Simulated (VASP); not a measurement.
# La2Te3 (P6/mmm) in VASP: single point with PBE

Aim: the single point of La2Te3 with PBE.

All numbers are computed with VASP 6.6.1; they aren't measurements. Logs are shortened: lines on timing, memory, paths and dates and some standing lists are left out, and cuts for length are marked.

### Step 1. The cell of the first run

Symmetry: P6/mmm, No. 191, hexagonal system. Conventional cell: a = 8.287 Å, b = 8.287 Å, c = 4.264 Å, α = 90.00°, β = 90.00°, γ = 120.00°. La (site symmetry -6m2) has 6 Te at 3.20 Å and 2 La at 4.26 Å within 4.3 Å. Within 4.3 Å of Te (site symmetry mmm) lie 4 La at 3.20 Å and 6 Te at 4.14 to 4.26 Å.

The cell was generated, and may not be a known phase.

### Step 2. Single point, PBE

Contents of INCAR:

```
PREC = Accurate
ENCUT = 500
EDIFF = 1E-6
ISMEAR = 0
SIGMA = 0.1
LREAL = F
LASPH = T
NELM = 200
ALGO = Normal
ISIF = 2
LWAVE = F
LCHARG = F
GGA = PE
NBANDS = 28
GGA_COMPAT = F
LMAXMIX = 6
```

Contents of KPOINTS:

```
regular mesh
0
Gamma
  3 3 4
```

Contents of POSCAR:

```
La2Te3
1.0
    8.2867984347      0.0000000000      0.0000000000
   -4.1433992174      7.1765779605      0.0000000000
    0.0000000000      0.0000000000      4.2644837963
La Te
2 3
Direct
    0.3333333333      0.6666666667      0.5000000000
    0.6666666667      0.3333333333      0.5000000000
    0.5000000000      0.0000000000      0.0000000000
    0.0000000000      0.5000000000      0.0000000000
    0.5000000000      0.5000000000      0.0000000000
```

Potentials or basis: VASP PAW PBE potentials, release 64 (La, Te).

Run with:

```console
> cat potpaw_PBE.64/La/POTCAR potpaw_PBE.64/Te/POTCAR > POTCAR
> mpirun -np 1 vasp_std > vasp.out
```

OUTCAR:

```text
PREC = Accurate
   ENCUT = 500
   EDIFF = 1E-6
   ISMEAR = 0
   LREAL = F
   LASPH = T
   NELM = 200
   ISIF = 2
   GGA = PE

 ion  position               nearest neighbor table
   1  0.333  0.667  0.500-   4 3.20   4 3.20   3 3.20   3 3.20   5 3.20   5 3.20
   2  0.667  0.333  0.500-   4 3.20   4 3.20   3 3.20   3 3.20   5 3.20   5 3.20
   3  0.500  0.000  0.000-   1 3.20   2 3.20   1 3.20   2 3.20
   4  0.000  0.500  0.000-   1 3.20   2 3.20   1 3.20   2 3.20
   5  0.500  0.500  0.000-   1 3.20   2 3.20   1 3.20   2 3.20

  LATTYP: Found a hexagonal cell.
 ALAT       =     8.2867984347
 C/A-ratio  =     0.5146117442

  Lattice vectors:

 A1 = (   8.2867984347,   0.0000000000,   0.0000000000)
 A2 = (  -4.1433992174,   7.1765779605,   0.0000000000)
 A3 = (   0.0000000000,   0.0000000000,   4.2644837963)

Analysis of symmetry for initial positions (statically):
=====================================================================
 Subroutine PRICEL returns:
 Original cell was already a primitive cell.

 Routine SETGRP: Setting up the symmetry group for a
 hexagonal supercell.

 Subroutine GETGRP returns: Found 24 space group operations
 (whereof 24 operations were pure point group operations)
 out of a pool of 24 trial point group operations.

The static configuration has the point symmetry D_6h.

Analysis of symmetry for dynamics (positions and initial velocities):
=====================================================================
 Subroutine PRICEL returns:
 Original cell was already a primitive cell.

 Routine SETGRP: Setting up the symmetry group for a
 hexagonal supercell.

 Subroutine GETGRP returns: Found 24 space group operations
 (whereof 24 operations were pure point group operations)
 out of a pool of 24 trial point group operations.

The dynamic configuration has the point symmetry D_6h.

 Subroutine INISYM returns: Found 24 space group operations
 (whereof 24 operations are pure point group operations),
 and found     1 'primitive' translations

----------------------------------------------------------------------------------------

                                     Primitive cell

  volume of cell :     253.6125

  direct lattice vectors                    reciprocal lattice vectors
     8.286798435  0.000000000  0.000000000     0.120673866  0.069671089  0.000000000
    -4.143399217  7.176577961  0.000000000     0.000000000  0.139342177  0.000000000
     0.000000000  0.000000000  4.264483796     0.000000000  0.000000000  0.234494970

  length of vectors
     8.286798435  8.286798435  4.264483796     0.139342177  0.139342177  0.234494970

  position of ions in fractional coordinates (direct lattice)
     0.333333333  0.666666667  0.500000000
     0.666666667  0.333333333  0.500000000
     0.500000000  0.000000000  0.000000000
     0.000000000  0.500000000  0.000000000
     0.500000000  0.500000000  0.000000000

  ion indices of the primitive-cell ions
   primitive index   ion index
                 1           1
                 2           2
                 3           3
                 4           4
                 5           5

----------------------------------------------------------------------------------------

 KPOINTS: regular mesh

Automatic generation of k-mesh.
 Grid dimensions read from file:
 generate k-points for:    3    3    4

 Generating k-lattice:

  Cartesian coordinates                     Fractional coordinates (reciprocal lattice)
     0.040224622  0.023223696  0.000000000     0.333333333  0.000000000  0.000000000
     0.000000000  0.046447392  0.000000000     0.000000000  0.333333333  0.000000000
     0.000000000  0.000000000  0.058623743     0.000000000  0.000000000  0.250000000

  Length of vectors
     0.046447392  0.046447392  0.058623743

  Shift w.r.t. Gamma in fractional coordinates (k-lattice)
     0.000000000  0.000000000  0.000000000

 Subroutine IBZKPT returns following result:
 ===========================================

 Found      9 irreducible k-points:

 Following reciprocal coordinates:
            Coordinates               Weight
  0.000000  0.000000  0.000000      1.000000
  0.333333  0.000000  0.000000      6.000000
  0.333333  0.333333  0.000000      2.000000
  0.000000  0.000000  0.250000      2.000000
  0.333333  0.000000  0.250000     12.000000
  0.333333  0.333333  0.250000      4.000000
  0.000000  0.000000  0.500000      1.000000
  0.333333  0.000000  0.500000      6.000000
  0.333333  0.333333  0.500000      2.000000
   k-points           NKPTS =      9   k-points in BZ     NKDIM =      9   number of bands    NBANDS=     28
   number of dos      NEDOS =    301   number of ions     NIONS =      5
   total plane-waves  NPLWV = 115200
   dimension x,y,z NGX =    60 NGY =   60 NGZ =   32
   dimension x,y,z NGXF=   120 NGYF=  120 NGZF=   64
   ions per type =               2   3
   NGX,Y,Z   is equivalent  to a cutoff of  12.04, 12.04, 12.47 a.u.
   NGXF,Y,Z  is equivalent  to a cutoff of  24.07, 24.07, 24.95 a.u.
 SYSTEM =  unknown system
   PREC   = accura    normal or accurate (medium, high low for compatibility)
   ISTART =      0    job   : 0-new  1-cont  2-samecut
   ICHARG =      2    charge: 1-file 2-atom 10-const
   ISPIN  =      1    spin polarized calculation?
   LNONCOLLINEAR =      F non collinear calculations
   LSORBIT =      F    spin-orbit coupling
   LASPH  =      T    aspherical Exc in radial PAW
   ENCUT  =  500.0 eV  36.75 Ry    6.06 a.u.  15.11 15.11  7.78*2*pi/ulx,y,z
   NELM   =    200;   NELMIN=  2; NELMDL= -5     # of ELM steps
   EDIFF  = 0.1E-05   stopping-criterion for ELM
   LREAL  =      F    real-space projection
   EDIFFG = 0.1E-04   stopping-criterion for IOM
   NSW    =      0    number of steps for IOM
   IBRION =     -1    ionic relax: 0-MD 1-quasi-New 2-CG
   NFREE  =      0    steps in history (QN), initial steepest desc. (CG)
   ISIF   =      2    stress and relaxation
   ISYM   =      2    0-nonsym 1-usesym 2-fastsym
   POTIM  = 0.5000    time-step for ionic-motion
   TEBEG  =    0.0;   TEEND  =   0.0 temperature during run
   PSTRESS=    0.0 pullay stress
   NELECT =      40.0000    total number of electrons
   NUPDOWN=      -1.0000    fix difference up-down
   EMIN   =  10.00;   EMAX   =-10.00  energy-range for DOS
   EFERMI =   0.00;   METHOD = LEGACY
   ISMEAR =     0;   SIGMA  =   0.10  broadening in eV -4-tet -1-fermi 0-gaus
   EFERMI_NEDOS =   21; number of points for ismear=-14 and -15
   IALGO  =     38    algorithm
   IMIX   =      4    mixing-type and parameters
     AMIX     =   0.40;   BMIX     =  1.00
     AMIX_MAG =   1.60;   BMIX_MAG =  1.00
  volume/ion in A,a.u.               =      50.72       342.29
  Fermi-wavevector in a.u.,A,eV,Ry     =   0.884514  1.671489 10.644717  0.782365
  Thomas-Fermi vector in A             =   2.005424
   LORBIT       =      0    0 simple, 1 ext, 2 COOP (PROOUT), +10 PAW based schemes
   GGA     = PE    functional components
   LHFCALC =     F    Hartree Fock is set to
   AEXX    =    0.0000 exact exchange contribution
   IVDW    =     0    specifies the selected vdW correction
   LEPSILON=     F    determine dielectric tensor
   LRPA    =     F    only Hartree local field effects (RPA)
 non-spin polarized calculation
 Gauss-broadening in eV      SIGMA  =   0.10
  energy-cutoff  :      500.00
  volume of cell :      253.61
 maximum number of plane-waves:      6448
   NGX = 31   NGY = 31   NGZ = 15

 number of electron      40.0000001 magnetization

 Free energy of the ion-electron system (eV)
  ---------------------------------------------------
  ext. energy  EPLUGINS =         0.00000000
  ---------------------------------------------------
  free energy    TOTEN  =       -26.50783321 eV

  energy without entropy =      -26.50653519  energy(sigma->0) =      -26.50718420

 E-fermi :   3.0054     XC(G=0):  -7.0764

 val. band max:        2.9085044753   @ k =   0.0000   0.0000   0.0000
 cond. band min:       3.1005706171   @ k =   0.0000   0.0000   0.5000
 fundamental gap:      0.1920661418
 Fermi energy:         3.0054412646

 k-point     1 :       0.0000    0.0000    0.0000
  band No.  band energies     occupation
      1     -29.9266      2.00000
      2     -29.9206      2.00000
      3     -13.8038      2.00000
      4     -13.8038      2.00000
      5     -13.6636      2.00000
      6     -13.6636      2.00000
[... 20 lines left out ...]
     27       4.9502      0.00000
     28       4.9932      0.00000

 k-point     2 :       0.3333    0.0000    0.0000
  band No.  band energies     occupation
      1     -29.9253      2.00000
      2     -29.9219      2.00000
      3     -13.8072      2.00000
      4     -13.7774      2.00000
      5     -13.6922      2.00000
      6     -13.6600      2.00000
[... 20 lines left out ...]
     27       4.9451      0.00000
     28       4.9515      0.00000

 k-point     3 :       0.3333    0.3333    0.0000
  band No.  band energies     occupation
      1     -29.9236      2.00000
      2     -29.9236      2.00000
      3     -13.8106      2.00000
      4     -13.7354      2.00000
      5     -13.7354      2.00000
      6     -13.6566      2.00000
[... 20 lines left out ...]
     27       4.9369      0.00000
     28       4.9383      0.00000

 k-point     4 :       0.0000    0.0000    0.2500
  band No.  band energies     occupation
      1     -29.9186      2.00000
      2     -29.9123      2.00000
      3     -13.7514      2.00000
      4     -13.7514      2.00000
      5     -13.7512      2.00000
      6     -13.6666      2.00000
[... 20 lines left out ...]
     27       4.9033      0.00000
     28       4.9472      0.00000

 k-point     5 :       0.3333    0.0000    0.2500
  band No.  band energies     occupation
      1     -29.9173      2.00000
      2     -29.9137      2.00000
      3     -13.7542      2.00000
      4     -13.7370      2.00000
      5     -13.7343      2.00000
      6     -13.6796      2.00000
[... 20 lines left out ...]
     27       4.8929      0.00000
     28       4.9159      0.00000

 k-point     6 :       0.3333    0.3333    0.2500
  band No.  band energies     occupation
      1     -29.9155      2.00000
      2     -29.9155      2.00000
      3     -13.7570      2.00000
      4     -13.7227      2.00000
      5     -13.7227      2.00000
      6     -13.6810      2.00000
[... 20 lines left out ...]
     27       4.9082      0.00000
     28       4.9281      0.00000

 k-point     7 :       0.0000    0.0000    0.5000
  band No.  band energies     occupation
      1     -29.9105      2.00000
      2     -29.9041      2.00000
      3     -13.9418      2.00000
      4     -13.8219      2.00000
      5     -13.6974      2.00000
      6     -13.6974      2.00000
[... 20 lines left out ...]
     27       4.8259      0.00000
     28       4.8979      0.00000

 k-point     8 :       0.3333    0.0000    0.5000
  band No.  band energies     occupation
      1     -29.9092      2.00000
      2     -29.9054      2.00000
      3     -13.9171      2.00000
      4     -13.8479      2.00000
      5     -13.6995      2.00000
      6     -13.6801      2.00000
[... 20 lines left out ...]
     27       4.9171      0.00000
     28       4.9544      0.00000

 k-point     9 :       0.3333    0.3333    0.5000
  band No.  band energies     occupation
      1     -29.9073      2.00000
      2     -29.9073      2.00000
      3     -13.8828      2.00000
      4     -13.8828      2.00000
      5     -13.7017      2.00000
      6     -13.6532      2.00000
[... 20 lines left out ...]
     27       4.9350      0.00000
     28       4.9564      0.00000

------------------------ aborting loop because EDIFF is reached ----------------------------------------

  FORCE on cell =-STRESS in cart. coord.  units (eV):
  Direction    XX          YY          ZZ          XY          YZ          ZX
  --------------------------------------------------------------------------------------
  -------------------------------------------------------------------------------------
  Total        0.7160414      0.7160414     -0.1028556     -0.0000000      0.0000000      0.0000000
  in kB        4.5235360      4.5235360     -0.6497823     -0.0000000      0.0000000      0.0000000
  external PRESSURE =       2.7990966 kB  Pullay stress =       0.0000000 kB

 VOLUME and BASIS-vectors are now :
 -----------------------------------------------------------------------------
  energy-cutoff  :      500.00
  volume of cell :      253.61
      direct lattice vectors                 reciprocal lattice vectors
     8.286798435  0.000000000  0.000000000     0.120673866  0.069671089  0.000000000
    -4.143399217  7.176577961  0.000000000     0.000000000  0.139342177  0.000000000
     0.000000000  0.000000000  4.264483796     0.000000000  0.000000000  0.234494970

 POSITION                                       TOTAL-FORCE (eV/Angst)
 -----------------------------------------------------------------------------------
     -0.00000      4.78439      2.13224         0.000000     -0.000000     -0.000000
      4.14340      2.39219      2.13224        -0.000000      0.000000      0.000000
      4.14340      0.00000      0.00000        -0.000000      0.000000      0.000000
     -2.07170      3.58829      0.00000        -0.000000      0.000000      0.000000
      2.07170      3.58829      0.00000        -0.000000      0.000000      0.000000
 -----------------------------------------------------------------------------------
    total drift:                                0.000000     -0.000000     -0.000000

  FREE ENERGIE OF THE ION-ELECTRON SYSTEM (eV)
  ---------------------------------------------------
  free  energy   TOTEN  =       -26.5078332149 eV

  energy  without entropy=      -26.5065351895  energy(sigma->0) =      -26.50718420
```

Run time: 94 s. Hardware: 1 thread of Intel Xeon (Emerald Rapids), shared host; peak memory 0.35 GiB.

Results:

```yaml
Free_energy: -26.5078 eV
Pressure: 0.3 GPa
Band_gap_on_the_k_mesh: zero (bands 20 and 21 overlap by 0.19 eV)
```

Caveat: the k points lie up to 0.37 Å⁻¹ apart; semilocal functionals underestimate gaps, and a narrow one can read as zero; spin-orbit coupling is left out, which moves the levels of the heavy elements.

The gap in the log of VASP goes by the Fermi energy; the results here count the filled bands.